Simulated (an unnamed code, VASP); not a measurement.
# Cross-check of SiH2C (H-SiC-H chair bilayer, AB) between VASP and the unnamed code, part 2 of 2

One calculation is typed for both programs; each brings its own data sets. How far apart do they land? Of the first pair: The structure shown is the start of the unnamed-code relaxation below; VASP solves that cell, so the two are compared at the walk's first step.

VASP 6.6.1 and the unnamed code.

So far: Starting point; the unnamed code: relaxation, PBEsol with D3(BJ).

### 3. VASP: single point, PBEsol with D3(BJ), start cell, pair 1

Level of this step: PBEsol with D3(BJ); plane waves and PAW (H, C, Si) (VASP).

The same cell, functional, mesh and smearing now go to VASP, with its own data sets.

Lines of VASP's logs that name or quote its potential files are left out.

Contents of INCAR:

```
SYSTEM = SiH2C
PREC = Accurate
ENCUT = 520
EDIFF = 1E-06
NELM = 120
ISMEAR = -1
SIGMA = 0.05
LREAL = .FALSE.
ALGO = Normal
GGA = PS
IVDW = 12
NBANDS = 18
LORBIT = 11
LWAVE = .FALSE.
LCHARG = .FALSE.
ISIF = 2
LDIPOL = .TRUE.
IDIPOL = 3
DIPOL = 0.5 0.5 0.498
LVHAR = .TRUE.
LASPH = .TRUE.
GGA_COMPAT = .FALSE.
EFERMI = MIDGAP
NELMDL = -8
KPAR = 2
```

Contents of POSCAR:

```
SiH2C
1.0
    3.0855000000      0.0000000000      0.0000000000
   -1.5427500000      2.6721210000      0.0000000000
    0.0000000000      0.0000000000     48.0266670000
H C Si
4 2 2
Direct
    0.6666666667      0.3333333333      0.4112298694
    0.3333333334      0.6666666666      0.4760549592
    0.0000000000      1.0000000000      0.5239450200
    0.6666666667      0.3333333333      0.5887701306
    0.6666666667      0.3333333333      0.4335091586
    0.0000000000      1.0000000000      0.5462243091
    0.3333333334      0.6666666666      0.4464880521
    0.6666666667      0.3333333333      0.5592032235
```

Contents of KPOINTS:

```
Automatic mesh
0
Gamma
12 12 1
0 0 0
```

PAW data sets: H, C and Si (PBE family, release 64).

The run is started by

```console
mpirun -np 2 vasp_std
```

Numbers of over 12 decimals in the logs are rounded to 6 here.

Output:

```text
[banner, memory and clock lines left out]
running    2 mpi-ranks, on    1 nodes
 distrk:  each k-point on    1 cores,    2 groups
 distr:  one band on    1 cores,    1 groups

 POSCAR found type information on POSCAR H C Si
 POSCAR found :  3 types and       8 ions
|                                                                             |
|               ----> ADVICE to this user running VASP <----                  |
|                                                                             |
|     You enforced a specific xc type in the INCAR file but a different       |
|     [... a line on the potential file left out ...]
|     I HOPE YOU KNOW WHAT YOU ARE DOING!                                     |
|                                                                             |

 LDA part: xc-table for (Slater+PW92), standard interpolation
 POSCAR, INCAR and KPOINTS ok, starting setup
 FFT: planning ... GRIDC
 FFT: planning ... GRID_SOFT
 FFT: planning ... GRID
 WAVECAR not read
 entering main loop
       N       E                     dE             d eps       ncg     rms          rms(c)
DAV:   1     0.136237021808E+03    0.13624E+03   -0.65378E+03   716   0.763E+02
DAV:   2    -0.257520029881E+02   -0.16199E+03   -0.14294E+03   998   0.156E+02
DAV:   3    -0.493258445001E+02   -0.23574E+02   -0.23429E+02   846   0.694E+01
DAV:   4    -0.503219026867E+02   -0.99606E+00   -0.99318E+00   962   0.177E+01
DAV:   5    -0.503501773268E+02   -0.28275E-01   -0.28238E-01   982   0.278E+00
DAV:   6    -0.503513212400E+02   -0.11439E-02   -0.11434E-02  1028   0.584E-01
DAV:   7    -0.503513790630E+02   -0.57823E-04   -0.57821E-04  1022   0.123E-01
DAV:   8    -0.503513817172E+02   -0.26542E-05   -0.26542E-05  1030   0.250E-02    0.139E+01
DAV:   9    -0.453682801965E+02    0.49831E+01   -0.11427E+01   864   0.179E+01    0.671E+00
DAV:  10    -0.448831814855E+02    0.48510E+00   -0.21881E+00   946   0.786E+00    0.289E+00
DAV:  11    -0.447541231297E+02    0.12906E+00   -0.23122E-01   958   0.288E+00    0.786E-01
DAV:  12    -0.447336590078E+02    0.20464E-01   -0.41267E-02   974   0.125E+00    0.261E-01
DAV:  13    -0.447303628730E+02    0.32961E-02   -0.95973E-03  1024   0.532E-01    0.171E-01
DAV:  14    -0.447279229132E+02    0.24400E-02   -0.32725E-03   992   0.375E-01    0.650E-02
[...]
DAV:  21    -0.447293128882E+02   -0.85403E-04   -0.32266E-06   828   0.866E-03    0.254E-03
DAV:  22    -0.447293756710E+02   -0.62783E-04   -0.43645E-06   762   0.899E-03    0.130E-03
DAV:  23    -0.447293881772E+02   -0.12506E-04   -0.34882E-07   726   0.289E-03    0.727E-04
DAV:  24    -0.447294036603E+02   -0.15483E-04   -0.43176E-07   662   0.237E-03    0.360E-04
DAV:  25    -0.447294116281E+02   -0.79678E-05   -0.15517E-07   648   0.135E-03    0.224E-04
DAV:  26    -0.447294154398E+02   -0.38117E-05   -0.66554E-08   666   0.898E-04    0.154E-04
DAV:  27    -0.447294169488E+02   -0.15090E-05   -0.17197E-08   654   0.538E-04    0.774E-05
DAV:  28    -0.447294175859E+02   -0.63711E-06   -0.30350E-09   642   0.309E-04
   1 F= -.45271003E+02 E0= -.45271003E+02  d E =-.118017E-10
```

Hardware: 2 MPI ranks of Intel Xeon Platinum 8375C at 2.90GHz (Ice Lake), shared host.

Parts of OUTCAR (step 3):

```text
ion  position               nearest neighbor table
   1  0.667  0.333  0.411-   5 1.07
   2  0.333  0.667  0.476-   7 1.42
   3  0.000  0.000  0.524-   6 1.07
   4  0.667  0.333  0.589-   8 1.42
   5  0.667  0.333  0.434-   1 1.07   7 1.89   7 1.89   7 1.89
   6  0.000  0.000  0.546-   3 1.07   8 1.89   8 1.89   8 1.89
   7  0.333  0.667  0.446-   2 1.42   5 1.89   5 1.89   5 1.89
   8  0.667  0.333  0.559-   4 1.42   6 1.89   6 1.89   6 1.89

  LATTYP: Found a hexagonal cell.
 ALAT       =     3.0855000000
 C/A-ratio  =    15.5652785610

 Subroutine GETGRP returns: Found  6 space group operations
 (whereof  6 operations were pure point group operations)

The static configuration has the point symmetry C_3v.

 Found     19 irreducible k-points:

   k-points           NKPTS =     19   k-points in BZ     NKDIM =     19   number of bands    NBANDS=     18

   dimension x,y,z NGX =    24 NGY =   24 NGZ =  360
   dimension x,y,z NGXF=    48 NGYF=   48 NGZF=  720

   ENCUT  =  520.0 eV  38.22 Ry    6.18 a.u.   5.74  5.74 89.30*2*pi/ulx,y,z

   NELECT =      20.0000    total number of electrons

 k-points in reciprocal lattice and weights: Automatic mesh
   0.00000000  0.00000000  0.00000000       0.007
   0.08333333 -0.00000000  0.00000000       0.042
   0.16666667  0.00000000  0.00000000       0.042
   0.25000000 -0.00000000  0.00000000       0.042
   0.33333333  0.00000000  0.00000000       0.042
   0.41666667  0.00000000  0.00000000       0.042
   0.50000000 -0.00000000  0.00000000       0.021
   0.08333333  0.08333333  0.00000000       0.042
   0.16666667  0.08333333  0.00000000       0.083
[...]
0.33333333  0.25000000  0.00000000       0.083
   0.33333333  0.33333333  0.00000000       0.014

 dipolmoment           0.000000      0.000000      0.125172 electrons x Angstroem

 average (electrostatic) potential at core
       1 -41.0301       2 -39.3344       3 -39.6619       4 -37.9682       5 -56.9912
       6 -55.6253       7 -91.7552       8 -90.3911

 E-fermi :  -1.6424

 k-point     1 :       0.0000    0.0000    0.0000
  band No.  band energies     occupation
    ...
      6      -5.6764      2.00000
      7      -4.1573      2.00000
      8      -4.1573      2.00000
      9      -2.7915      2.00000
     10      -2.7915      2.00000
     11      -0.4736      0.00000
     12       0.1651      0.00000
     13       0.5022      0.00000
     14       0.9885      0.00000
     15       1.5099      0.00000
    ...

 k-point     2 :       0.0833   -0.0000    0.0000
  band No.  band energies     occupation
    ...
      6      -5.6470      2.00000
      7      -4.7342      2.00000
      8      -4.3100      2.00000
      9      -3.3687      2.00000
     10      -2.9442      2.00000
     11      -0.3427      0.00000
     12       0.3108      0.00000
     13       0.6472      0.00000
     14       1.1325      0.00000
     15       1.6213      0.00000
    ...

 k-point     3 :       0.1667    0.0000    0.0000
  band No.  band energies     occupation
    ...
      6      -6.0106      2.00000
      7      -5.5884      2.00000
      8      -4.6838      2.00000
      9      -4.6361      2.00000
     10      -3.3180      2.00000
     11       0.0265      0.00000
     12       0.7463      0.00000
     13       1.0782      0.00000
     14       1.5479      0.00000
     15       1.6615      0.00000
    ...

 Edisp (eV)   -0.54158

  Total      -0.18772    -0.18772     6.02364     0.00000     0.00000     0.00000
  in kB      -0.75954    -0.75954    24.37280     0.00000     0.00000     0.00000
  external pressure =        7.62 kB  Pullay stress =        0.00 kB

  energy-cutoff  :      520.00
  volume of cell :      395.97
      direct lattice vectors                 reciprocal lattice vectors
     3.085500000  0.000000000  0.000000000     0.324096581  0.187117275  0.000000000
    -1.542750000  2.672121000  0.000000000     0.000000000  0.374234550  0.000000000
     0.000000000  0.000000000 48.026667000     0.000000000  0.000000000  0.020821766

 POSITION                                       TOTAL-FORCE (eV/Angst)
 -----------------------------------------------------------------------------------
      1.54275      0.89071     19.75000        -0.000000      0.000000     -1.242304
      0.00000      1.78141     22.86333        -0.000000      0.000000      1.620542
      0.00000      0.00000     25.16333        -0.000000      0.000000     -1.267925
      1.54275      0.89071     28.27667        -0.000000      0.000000      1.593243
      1.54275      0.89071     20.82000         0.000000      0.000000      1.897327
      0.00000      0.00000     26.23333         0.000000     -0.000000      1.888002
      0.00000      1.78141     21.44333        -0.000000      0.000000     -2.207097
      1.54275      0.89071     26.85667        -0.000000     -0.000000     -2.281788
 -----------------------------------------------------------------------------------
    total drift:                               -0.000000      0.000015     -0.000143

  FREE ENERGIE OF THE ION-ELECTRON SYSTEM (eV)
  ---------------------------------------------------
  free  energy   TOTEN  =       -45.2710025402 eV

  energy  without entropy=      -45.2710025402  energy(sigma->0) =      -45.27100254

 vacuum level on the upper side and lower side of the slab         2.859         0.111

 total charge
# of ion       s       p       d       tot
------------------------------------------
    1        0.638   0.053   0.000   0.691
    2        0.603   0.016   0.000   0.619
    3        0.637   0.053   0.000   0.691
    4        0.603   0.016   0.000   0.620
    5        0.834   1.741   0.000   2.575
    6        0.834   1.741   0.000   2.575
    7        0.724   1.025   0.000   1.749
    8        0.724   1.025   0.000   1.749
--------------------------------------------------
tot          5.597   5.671   0.000  11.268

[... 3 further parts left out ...]
```

### 4. Comparison

Known differences besides the potentials themselves: the unnamed code cuts the interaction across the vacuum, VASP repeats the sheet with a dipole correction (LDIPOL); the cutoff is 420 eV in the unnamed code and 520 eV in VASP; the unnamed code makes its cores anew for this functional, VASP keeps those of its PBE data sets. Total energies have different zeros and are not compared.

Forces (eV/Å; atoms numbered as in POSCAR):

```tsv
atom	unnamed code x, y, z	VASP x, y, z
H1	0.000, 0.000, -1.204	0.000, 0.000, -1.242
H2	0.000, 0.000, 1.617	0.000, 0.000, 1.621
H3	0.000, 0.000, -1.230	0.000, 0.000, -1.268
H4	0.000, 0.000, 1.589	0.000, 0.000, 1.593
C5	0.000, 0.000, 1.881	0.000, 0.000, 1.897
C6	0.000, 0.000, 1.872	0.000, 0.000, 1.888
Si7	0.000, 0.000, -2.226	0.000, 0.000, -2.207
Si8	0.000, 0.000, -2.301	0.000, 0.000, -2.282
```

The forces differ by 13 meV/Å r.m.s., which is 1.3 % of the r.m.s. force of 1.032 eV/Å (both taken over all components). Where the cell holds vacuum, a pressure given here is an average over it and none of the material.

### 5. The unnamed code: relaxation, PBEsol with D3(BJ)

This run makes the geometry at which the two programs are then compared.

The structure compared here is the end of the unnamed-code relaxation.

This is the run of step 2 again, met here at its other cell.

### 6. VASP: single point, PBEsol with D3(BJ), relaxed cell, pair 2

The same cell, functional, mesh and smearing now go to VASP, with its own data sets.

INCAR is that of step 3.

Contents of POSCAR:

```
SiH2C
1.0
    3.0928050328      0.0000000000      0.0000000000
   -1.5464025164      2.6784477274      0.0000000000
    0.0000000000      0.0000000000     48.0266666687
H C Si
4 2 2
Direct
    0.6666666667      0.3333333333      0.4178856040
    0.3333333334      0.6666666666      0.4842739040
    0.0000000000      1.0000000000      0.5161843255
    0.6666666667      0.3333333333      0.5825189417
    0.6666666667      0.3333333333      0.4409920648
    0.0000000000      1.0000000000      0.5392769671
    0.3333333334      0.6666666666      0.4530304399
    0.6666666667      0.3333333333      0.5512625171
```

KPOINTS is that of step 3.

The run is started by

```console
mpirun -np 2 vasp_std
```

Output:

```text
[banner, memory and clock lines left out]
running    2 mpi-ranks, on    1 nodes
[...]
[... a notice as in an earlier step ...]

 LDA part: xc-table for (Slater+PW92), standard interpolation
 POSCAR, INCAR and KPOINTS ok, starting setup
[...]
entering main loop
       N       E                     dE             d eps       ncg     rms          rms(c)
DAV:   1     0.135732924751E+03    0.13573E+03   -0.64237E+03   708   0.759E+02
DAV:   2    -0.260282750080E+02   -0.16176E+03   -0.14391E+03  1000   0.156E+02
DAV:   3    -0.491254902229E+02   -0.23097E+02   -0.22938E+02   856   0.691E+01
DAV:   4    -0.500992073494E+02   -0.97372E+00   -0.97096E+00   948   0.179E+01
[...]
DAV:  26    -0.449163624455E+02   -0.23325E-05   -0.38565E-08   672   0.728E-04    0.126E-04
DAV:  27    -0.449163642221E+02   -0.17767E-05   -0.17920E-08   618   0.490E-04    0.689E-05
DAV:  28    -0.449163647163E+02   -0.49416E-06   -0.37334E-09   690   0.247E-04
   1 F= -.45507366E+02 E0= -.45507366E+02  d E =-.288879E-10
```

OUTCAR, selected parts (step 6):

```text
 Edisp (eV)   -0.59100

  Total       0.03523     0.03523     0.06354     0.00000    -0.00000     0.00000
  in kB       0.14189     0.14189     0.25588     0.00000    -0.00000     0.00000
  external pressure =        0.18 kB  Pullay stress =        0.00 kB

 POSITION                                       TOTAL-FORCE (eV/Angst)
 -----------------------------------------------------------------------------------
      1.54640      0.89282     20.06965        -0.000000     -0.000000     -0.038901
      0.00000      1.78563     23.25806        -0.000000     -0.000000      0.003958
      0.00000      0.00000     24.79061         0.000000     -0.000000     -0.038598
      1.54640      0.89282     27.97644         0.000000     -0.000000      0.004478
      1.54640      0.89282     21.17938        -0.000000     -0.000000      0.020296
      0.00000      0.00000     25.89968        -0.000000     -0.000000      0.020543
      0.00000      1.78563     21.75754         0.000000     -0.000000      0.014073
      1.54640      0.89282     26.47530         0.000000      0.000000      0.014151
 -----------------------------------------------------------------------------------
    total drift:                               -0.000000      0.000000     -0.000475

  FREE ENERGIE OF THE ION-ELECTRON SYSTEM (eV)
  ---------------------------------------------------
  free  energy   TOTEN  =       -45.5073659983 eV

  energy  without entropy=      -45.5073659983  energy(sigma->0) =      -45.50736600

[... 1 part as in an earlier step ...]

[... 2 further parts left out ...]
[key lines of the parts left out:]
E-fermi :  -1.9338
```

### 7. Differences

Both answers:

```tsv
quantity	unnamed code	VASP	difference
gap on the k mesh (eV)	2.169	2.168	+0.002
```

The largest component of a force difference here is 40 meV/Å. A gap on the mesh is an upper bound, since the band edges may lie between its points. Where the cell holds vacuum, a pressure given here is an average over it and none of the material.

### 8. What came out

* r.m.s. force difference (single point, PBEsol with D3(BJ), start cell, pair 1): 1.3 % of the r.m.s. force
* r.m.s. force difference (single point, PBEsol with D3(BJ), relaxed cell, pair 2): 14 meV/Å

**Reading.** The r.m.s. force difference is 14 meV/Å (single point, PBEsol with D3(BJ), relaxed cell, pair 2), beyond the 12 meV/Å picked in this series as the mark of a large difference. What causes the difference of the single point, PBEsol with D3(BJ), relaxed cell, pair 2 pair stays open here. How closely two codes agree says nothing of how well the functional describes the real material.

[Lines on the potential files, build, host, timing and source positions are cut from VASP's logs without a mark.]

[Logs are printed without paths, hosts, clocks, repeated set-up lines and the standing remarks that a program may print on its own settings, such as how far it seeks lower states.]

[Hosts, paths, dates, database ids (printed as entryN), source tags and the programs' standing remarks are cut or masked in the printed files.]

[VASP runs that did not converge can be left out without a line of their own.]
